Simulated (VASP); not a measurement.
These are PBE GGA, VASP's PBE PAW potentials (set 64) (plane waves; VASP) values and carry that method's errors.

The input files of a VASP run:

POSCAR:
```
Pb32C
1
   10.0395481808    -0.0000000000    -0.0000000000
   -0.0000000000    10.0395481808     0.0000000000
    0.0000000000     0.0000000000    10.0395481808
Pb C
32 1
Direct
  0.5003080000   0.0012620000  -0.0012670000
  0.7500660000   0.2523810000   0.0024020000
  0.7477310000  -0.0017740000   0.2472820000
 -0.0003590000  -0.0028490000  -0.0002620000
  0.2509040000   0.2486570000   0.0010680000
  0.5005510000   0.4971150000   0.0003570000
  0.7485410000   0.7494850000  -0.0013120000
  0.2511710000  -0.0003610000   0.2479200000
  0.5002710000   0.2516990000   0.2488260000
  0.7483150000   0.4993210000   0.2526450000
  0.5028850000   0.0010450000   0.5024410000
  0.7520950000   0.2492610000   0.4975290000
  0.7509300000   0.0003510000   0.7491610000
 -0.0016660000   0.4994330000  -0.0001880000
  0.2486010000   0.7487380000  -0.0002560000
  0.0021850000   0.2505230000   0.2486880000
  0.2486540000   0.4997250000   0.2482150000
  0.4981900000   0.7500850000   0.2474980000
 -0.0000990000  -0.0008350000   0.5012590000
  0.2514950000   0.2511580000   0.5011470000
  0.4992340000   0.5010190000   0.4990290000
  0.7504410000   0.7489440000   0.4996680000
  0.2473430000  -0.0015600000   0.7528580000
  0.4983670000   0.2511600000   0.7509120000
  0.7513570000   0.4998490000   0.7505860000
 -0.0026240000   0.7474090000   0.2481760000
 -0.0021100000   0.4975760000   0.4977530000
  0.2503230000   0.7481080000   0.5027400000
  0.0011010000   0.2502490000   0.7512560000
  0.2485690000   0.5025860000   0.7520560000
  0.5013720000   0.7498800000   0.7520730000
  0.0014830000   0.7509720000   0.7525090000
  0.2508100000   0.4991880000   0.5003200000
```

File KPOINTS:
```
K-points
0
Monkhorst-Pack
  2 2 2
```

**INCAR**
```
# general
SYSTEM  = Pb32C
PREC    = Normal
ENCUT   = 400   # plane-wave cut-off (eV)
LREAL   = Auto
LASPH   = .TRUE.   # aspherical one-centre terms
ISYM    = 0

# electronic loop
EDIFF   = 1E-5   # SCF stop (eV)
NELM    = 100   # most electronic steps
NELMIN  = 4
ALGO    = Fast   # Davidson, then RMM-DIIS
LMAXMIX = 4

# smearing
ISMEAR  = 1
SIGMA   = 0.1

# functional
GGA     = PE

# ions
IBRION  = 2   # conjugate gradients
NSW     = 60   # most ionic steps
ISIF    = 2   # forces and stress, cell fixed
EDIFFG  = -0.03   # ionic stop

# output
LWAVE   = .FALSE.
LCHARG  = .FALSE.
```

POTCAR, in this order: Pb C (PBE.64 set). Program: vasp_std.

Output of the run:

**OUTCAR**
```
 ion  position               nearest neighbor table
   1  0.500  0.001  0.999-   3 3.52   5 3.53  24 3.53  31 3.54   8 3.54  23 3.54  18 3.55   7 3.55
                            13 3.55   9 3.55   2 3.56  15 3.58
   2  0.750  0.252  0.002-   6 3.51  14 3.52   9 3.52  10 3.53  16 3.54   3 3.54  25 3.54   1 3.56
                            29 3.57  24 3.57   4 3.58  13 3.59
   3  0.748  0.998  0.247-   1 3.52   7 3.53  18 3.53   2 3.54   4 3.55  11 3.55  26 3.55   9 3.56
                            12 3.56  22 3.56  19 3.59  16 3.60
   4  1.000  0.997  1.000-  32 3.50  23 3.51  15 3.53  26 3.54   7 3.54  13 3.54   3 3.55   8 3.55
                            29 3.56  16 3.57   5 3.57   2 3.58
   5  0.251  0.249  0.001-   8 3.52  16 3.52   1 3.53   9 3.53  24 3.53   6 3.54  17 3.54  23 3.54
                            29 3.55   4 3.57  30 3.57  14 3.57
   6  0.501  0.497  0.000-   9 3.51   2 3.51  24 3.52   5 3.54  17 3.55  10 3.55  18 3.55  30 3.55
                             7 3.55  25 3.55  31 3.56  15 3.57
   7  0.749  0.749  0.999-  31 3.51   3 3.53  25 3.53  26 3.54   4 3.54  18 3.54  32 3.54  14 3.55
                             1 3.55   6 3.55  13 3.55  10 3.58
   8  0.251  1.000  0.248-   5 3.52  18 3.53   1 3.54  15 3.54   4 3.55  16 3.55   9 3.56  19 3.58
                            20 3.58  26 3.59  11 3.59  28 3.59
   9  0.500  0.252  0.249-   6 3.51  10 3.52   2 3.52   5 3.53  21 3.55  17 3.55   1 3.55  12 3.55
                             3 3.56  20 3.56   8 3.56  11 3.58
  10  0.748  0.499  0.253-  27 3.51  12 3.51  21 3.52   9 3.52  22 3.53  26 3.53   2 3.53   6 3.55
                            18 3.56  16 3.57  14 3.57   7 3.58
  11  0.503  0.001  0.502-  13 3.51  12 3.53  24 3.54  22 3.55   3 3.55  31 3.56  20 3.56   9 3.58
                            28 3.59  18 3.59  23 3.59   8 3.59
  12  0.752  0.249  0.498-  27 3.51  10 3.51  11 3.53  19 3.53  16 3.54   9 3.55  13 3.55   3 3.56
                            29 3.57  25 3.58  21 3.58  24 3.60
...
```

OSZICAR:
```
...
RMM:   7    -0.118649323015E+03   -0.16339E-05   -0.75228E-05   596   0.179E-02
   3 F= -.11864932E+03 E0= -.11863671E+03  d E =-.113763E+00
       N       E                     dE             d eps       ncg     rms          rms(c)
DAV:   1    -0.118481611363E+03    0.16771E+00   -0.15606E+01   664   0.976E+00    0.341E+00
RMM:   2    -0.118601346817E+03   -0.11974E+00   -0.13521E+00   668   0.273E+00    0.101E+00
RMM:   3    -0.118621971867E+03   -0.20625E-01   -0.21862E-01   738   0.100E+00    0.546E-01
RMM:   4    -0.118624063863E+03   -0.20920E-02   -0.29330E-02   754   0.370E-01    0.297E-01
RMM:   5    -0.118624237650E+03   -0.17379E-03   -0.54242E-03   756   0.173E-01    0.907E-02
RMM:   6    -0.118624386890E+03   -0.14924E-03   -0.16875E-03   807   0.827E-02    0.717E-02
RMM:   7    -0.118624386573E+03    0.31765E-06   -0.26371E-04   725   0.361E-02    0.385E-02
RMM:   8    -0.118624391557E+03   -0.49847E-05   -0.95076E-05   629   0.189E-02
   4 F= -.11862439E+03 E0= -.11861096E+03  d E =-.888314E-01
       N       E                     dE             d eps       ncg     rms          rms(c)
DAV:   1    -0.118613748167E+03    0.10638E-01   -0.56807E+00   664   0.589E+00    0.206E+00
RMM:   2    -0.118656980924E+03   -0.43233E-01   -0.48872E-01   664   0.164E+00    0.617E-01
RMM:   3    -0.118664256434E+03   -0.72755E-02   -0.78028E-02   731   0.604E-01    0.303E-01
RMM:   4    -0.118665064867E+03   -0.80843E-03   -0.11076E-02   757   0.223E-01    0.165E-01
RMM:   5    -0.118665107334E+03   -0.42466E-04   -0.18321E-03   752   0.101E-01    0.485E-02
RMM:   6    -0.118665164587E+03   -0.57254E-04   -0.62945E-04   804   0.492E-02    0.432E-02
RMM:   7    -0.118665171162E+03   -0.65742E-05   -0.81914E-05   596   0.192E-02
   5 F= -.11866517E+03 E0= -.11865202E+03  d E =-.129611E+00
       N       E                     dE             d eps       ncg     rms          rms(c)
DAV:   1    -0.118690330932E+03   -0.25166E-01   -0.11759E+00   736   0.262E+00    0.996E-01
RMM:   2    -0.118699489740E+03   -0.91588E-02   -0.10789E-01   664   0.753E-01    0.329E-01
RMM:   3    -0.118700742876E+03   -0.12531E-02   -0.15695E-02   730   0.276E-01    0.133E-01
RMM:   4    -0.118700926448E+03   -0.18357E-03   -0.24950E-03   763   0.107E-01    0.652E-02
RMM:   5    -0.118700960778E+03   -0.34330E-04   -0.50228E-04   765   0.490E-02    0.333E-02
RMM:   6    -0.118700972244E+03   -0.11466E-04   -0.12341E-04   685   0.225E-02    0.223E-02
RMM:   7    -0.118700974348E+03   -0.21038E-05   -0.27894E-05   458   0.110E-02
   6 F= -.11870097E+03 E0= -.11868902E+03  d E =-.358032E-01
       N       E                     dE             d eps       ncg     rms          rms(c)
DAV:   1    -0.118657582891E+03    0.43389E-01   -0.10069E+01   696   0.768E+00    0.305E+00
RMM:   2    -0.118737551753E+03   -0.79969E-01   -0.92030E-01   664   0.222E+00    0.957E-01
RMM:   3    -0.118748477378E+03   -0.10926E-01   -0.13672E-01   717   0.820E-01    0.426E-01
RMM:   4    -0.118749793122E+03   -0.13157E-02   -0.21385E-02   734   0.317E-01    0.202E-01
RMM:   5    -0.118750033251E+03   -0.24013E-03   -0.40987E-03   752   0.144E-01    0.104E-01
RMM:   6    -0.118750124631E+03   -0.91380E-04   -0.10401E-03   769   0.664E-02    0.640E-02
RMM:   7    -0.118750141026E+03   -0.16396E-04   -0.24180E-04   715   0.327E-02    0.185E-02
RMM:   8    -0.118750144031E+03   -0.30049E-05   -0.74183E-05   558   0.166E-02
   7 F= -.11875014E+03 E0= -.11874655E+03  d E =-.849729E-01
       N       E                     dE             d eps       ncg     rms          rms(c)
DAV:   1    -0.118748208911E+03    0.19321E-02   -0.30258E-01   752   0.133E+00    0.498E-01
RMM:   2    -0.118750631712E+03   -0.24228E-02   -0.27706E-02   664   0.384E-01    0.166E-01
RMM:   3    -0.118750956068E+03   -0.32436E-03   -0.41566E-03   721   0.142E-01    0.804E-02
RMM:   4    -0.118750988839E+03   -0.32771E-04   -0.61618E-04   727   0.543E-02    0.366E-02
RMM:   5    -0.118750993956E+03   -0.51171E-05   -0.12050E-04   672   0.248E-02    0.187E-02
RMM:   6    -0.118750995408E+03   -0.14518E-05   -0.25736E-05   453   0.110E-02
   8 F= -.11875100E+03 E0= -.11874664E+03  d E =-.858242E-01
       N       E                     dE             d eps       ncg     rms          rms(c)
DAV:   1    -0.118750982592E+03    0.11364E-04   -0.33621E-02   752   0.443E-01    0.166E-01
RMM:   2    -0.118751254029E+03   -0.27144E-03   -0.30525E-03   664   0.128E-01    0.551E-02
RMM:   3    -0.118751291037E+03   -0.37008E-04   -0.43886E-04   719   0.470E-02    0.268E-02
RMM:   4    -0.118751295710E+03   -0.46734E-05   -0.60696E-05   552   0.178E-02
   9 F= -.11875130E+03 E0= -.11874728E+03  d E =-.861245E-01
       N       E                     dE             d eps       ncg     rms          rms(c)
DAV:   1    -0.118755771712E+03   -0.44807E-02   -0.71659E-01   664   0.213E+00    0.732E-01
RMM:   2    -0.118761013336E+03   -0.52416E-02   -0.59068E-02   664   0.562E-01    0.241E-01
RMM:   3    -0.118761922572E+03   -0.90924E-03   -0.95035E-03   727   0.211E-01    0.100E-01
RMM:   4    -0.118761996293E+03   -0.73721E-04   -0.11703E-03   735   0.796E-02    0.422E-02
RMM:   5    -0.118762015166E+03   -0.18873E-04   -0.25016E-04   752   0.358E-02    0.240E-02
RMM:   6    -0.118762019476E+03   -0.43101E-05   -0.50999E-05   497   0.163E-02
  10 F= -.11876202E+03 E0= -.11875825E+03  d E =-.107238E-01
       N       E                     dE             d eps       ncg     rms          rms(c)
DAV:   1    -0.118762141256E+03   -0.12609E-03   -0.59227E-02   752   0.613E-01    0.211E-01
RMM:   2    -0.118762579909E+03   -0.43865E-03   -0.49424E-03   664   0.162E-01    0.693E-02
RMM:   3    -0.118762659670E+03   -0.79760E-04   -0.82183E-04   728   0.615E-02    0.298E-02
RMM:   4    -0.118762667717E+03   -0.80476E-05   -0.10222E-04   661   0.234E-02    0.129E-02
RMM:   5    -0.118762669520E+03   -0.18021E-05   -0.19098E-05   421   0.105E-02
  11 F= -.11876267E+03 E0= -.11875859E+03  d E =-.113738E-01
       N       E                     dE             d eps       ncg     rms          rms(c)
DAV:   1    -0.118764819090E+03   -0.21514E-02   -0.25990E-01   664   0.136E+00    0.406E-01
RMM:   2    -0.118766371319E+03   -0.15522E-02   -0.17395E-02   664   0.322E-01    0.122E-01
RMM:   3    -0.118766627416E+03   -0.25610E-03   -0.29722E-03   732   0.121E-01    0.634E-02
RMM:   4    -0.118766659656E+03   -0.32240E-04   -0.45292E-04   771   0.463E-02    0.359E-02
RMM:   5    -0.118766661753E+03   -0.20967E-05   -0.66094E-05   547   0.188E-02
  12 F= -.11876666E+03 E0= -.11876239E+03  d E =-.399223E-02
       N       E                     dE             d eps       ncg     rms          rms(c)
DAV:   1    -0.118766677003E+03   -0.17347E-04   -0.61363E-02   736   0.658E-01    0.196E-01
RMM:   2    -0.118767038179E+03   -0.36118E-03   -0.40763E-03   664   0.155E-01    0.578E-02
RMM:   3    -0.118767102478E+03   -0.64300E-04   -0.73651E-04   735   0.590E-02    0.303E-02
RMM:   4    -0.118767109883E+03   -0.74049E-05   -0.10570E-04   641   0.226E-02    0.176E-02
RMM:   5    -0.118767110325E+03   -0.44174E-06   -0.19023E-05   420   0.984E-03
  13 F= -.11876711E+03 E0= -.11876272E+03  d E =-.444081E-02
       N       E                     dE             d eps       ncg     rms          rms(c)
DAV:   1    -0.118766981582E+03    0.12830E-03   -0.15089E-01   664   0.949E-01    0.276E-01
RMM:   2    -0.118767926822E+03   -0.94524E-03   -0.10506E-02   664   0.243E-01    0.874E-02
RMM:   3    -0.118768121892E+03   -0.19507E-03   -0.19230E-03   724   0.906E-02    0.456E-02
RMM:   4    -0.118768139419E+03   -0.17527E-04   -0.25481E-04   733   0.341E-02    0.162E-02
RMM:   5    -0.118768142535E+03   -0.31167E-05   -0.44953E-05   516   0.149E-02
  14 F= -.11876814E+03 E0= -.11876343E+03  d E =-.103221E-02
```

OUTCAR:
```
------------------------ aborting loop because EDIFF is reached ----------------------------------------
  FORCE on cell =-STRESS in cart. coord.  units (eV):
  Direction    XX          YY          ZZ          XY          YZ          ZX
  --------------------------------------------------------------------------------------
  Total        7.7226416      7.9929024      7.9410264      0.0036563      0.0028522      0.0221375
  in kB       12.2273954     12.6553042     12.5731680      0.0057891      0.0045159      0.0350507
  external PRESSURE =      12.4852892 kB  Pullay stress =       0.0000000 kB
  volume of cell :     1011.91
      direct lattice vectors                 reciprocal lattice vectors
    10.039548181  0.000000000  0.000000000     0.099606076  0.000000000  0.000000000
     0.000000000 10.039548181  0.000000000     0.000000000  0.099606076  0.000000000
     0.000000000  0.000000000 10.039548181     0.000000000  0.000000000  0.099606076
 POSITION                                       TOTAL-FORCE (eV/Angst)
 -----------------------------------------------------------------------------------
      4.95951     10.03790      0.00143         0.009650     -0.004058      0.005746
      7.52785      2.56956      0.00048        -0.004632     -0.016171     -0.004758
      7.52766     10.03640      2.56593         0.004881      0.008721     -0.009606
      0.05180     10.03271      0.00006        -0.004784      0.003643      0.007610
      2.50803      2.40825      0.00540        -0.000097     -0.004016      0.003538
      5.11245      5.01891     10.03643         0.001034     -0.002381     -0.012715
      7.52590      7.46792     10.03941        -0.000098      0.011493     -0.004220
      2.50870     10.03565      2.41820        -0.001352     -0.004856      0.013412
      5.07889      2.44295      2.44922        -0.004177     -0.004464     -0.003524
      7.51994      5.01544      2.41286         0.003362     -0.001900      0.005806
      5.12239     10.03545      5.03063        -0.003417      0.005365     -0.005274
      7.53580      2.41144      5.00937        -0.006041      0.003806      0.000655
      7.53041     10.03909      7.46896         0.004823      0.005336      0.010006
      9.93539      5.01667      0.00123         0.010653     -0.000780     -0.004783
      2.50380      7.61854      0.00523        -0.000294      0.007487      0.003322
      9.97873      2.44168      2.44517         0.007744     -0.004833     -0.004934
      2.50841      5.01511      2.51820        -0.002597      0.005555      0.018868
      5.07398      7.59292      2.44524         0.001159      0.008217     -0.003648
      9.94659     10.03715      5.02189        -0.004730     -0.003936      0.003151
      2.51229      2.51748      5.02552        -0.002880      0.000705     -0.007032
      5.01378      5.02307      5.01561         0.006062     -0.018989      0.020135
      7.53178      7.62158      5.01404        -0.000220     -0.002265     -0.005229
      2.50997     10.03132      7.63244         0.002524     -0.006427      0.006737
      5.08591      2.44629      7.59394         0.000064      0.002845     -0.000315
      7.52948      5.01488      7.62201        -0.001826     -0.000694     -0.011574
      9.97082      7.58675      2.44934        -0.003009      0.004909     -0.001465
      0.00644      5.01855      5.01820        -0.007167      0.007699      0.001895
      2.51297      7.51739      5.02534        -0.003028      0.001400     -0.003984
      9.98141      2.44183      7.59680         0.000084     -0.004611      0.000831
      2.50532      5.01514      7.52467         0.005042      0.006411     -0.012871
      5.08394      7.59207      7.59471        -0.002020     -0.007335      0.002314
      9.97484      7.59169      7.59188        -0.001393     -0.001935      0.002452
      2.51078      5.01655      5.02462        -0.003322      0.006061     -0.010545
 -----------------------------------------------------------------------------------
    total drift:                               -0.012345     -0.094224      0.019865
  FREE ENERGIE OF THE ION-ELECTRON SYSTEM (eV)
  ---------------------------------------------------
  free  energy   TOTEN  =      -118.7681425354 eV

  energy  without entropy=     -118.7540084634  energy(sigma->0) =     -118.76343118

 reached required accuracy - stopping structural energy minimisation
```
(Selected blocks of OUTCAR.)

File CONTCAR:
```
Pb32C
   1.00000000000000
    10.0395481808000007    0.0000000000000000    0.0000000000000000
     0.0000000000000000   10.0395481808000007    0.0000000000000000
     0.0000000000000000    0.0000000000000000   10.0395481808000007
  Pb              C
    32     1
Direct
     0.4939977221996616    0.9998356344099671    0.0001427424618158
     0.7498191605220411    0.2559437386984054    0.0000479697587312
     0.7498008297767671    0.9996865611818530    0.2555818959976699
     0.0051599048672073    0.9993189439826693    0.0000063207573071
     0.2498153685126335    0.2398767086145163    0.0005378621401783
     0.5092309203460778    0.4999140609236533    0.9996894026832998
     0.7496253849068221    0.7438501388333065    0.9999865038032132
     0.2498822466628358    0.9996114576096088    0.2408673916146669
     0.5058884362396574    0.2433326477507017    0.2439572620159108
     0.7490314345799486    0.4995680010688123    0.2403350252027704
     0.5102215417326269    0.9995914690264953    0.5010812422008822
     0.7506111687537396    0.2401939713175366    0.4989638025979445
     0.7500741785635801    0.9999543895036460    0.7439539907484685
     0.9896251718256096    0.4996910763311781    0.0001229096911116
     0.2493932330478518    0.7588526434441313    0.0005206544878235
     0.9939419430374776    0.2432061138332280    0.2435540123729403
     0.2498526040247842    0.4995358519771228    0.2508283307482829
     0.5053988726052199    0.7563007464374565    0.2435607957045227
     0.9907412403411705    0.9997615510076261    0.5002107542542120
     0.2502389069837506    0.2507564444464536    0.5005722941455857
     0.4994031921704669    0.5003285266807180    0.4995847501929170
     0.7502113610487534    0.7591561348347160    0.4994284937588147
     0.2500081670661729    0.9991806755586334    0.7602374420358711
     0.5065874894649851    0.2436651678420956    0.7564022446733690
     0.7499818936699507    0.4995125663107094    0.7591981559937454
     0.9931543299535868    0.7556868118312385    0.2439691046655759
     0.0006415615580841    0.4998778561562832    0.4998434970176792
     0.2503075653188609    0.7487778267101984    0.5005541969631945
     0.9942092061129452    0.2432209338440947    0.7566878724133230
     0.2495448088362660    0.4995379789163821    0.7495026855149367
     0.5063914191766966    0.7562162171012867    0.7564792840411344
     0.9935549086404361    0.7561785260974366    0.7561971457312053
     0.2500888274533311    0.4996786277178347    0.5004829636109140
```

At this cut-off the stress carries a Pulay error, which pulls relaxed volumes low.

The cell is a supercell with a defect, built from Pb (fcc): C in an octahedral interstitial site, the relaxed endpoint of a hop between interstitial sites. The run is not spin-polarised, so no state with unpaired spins was tried.
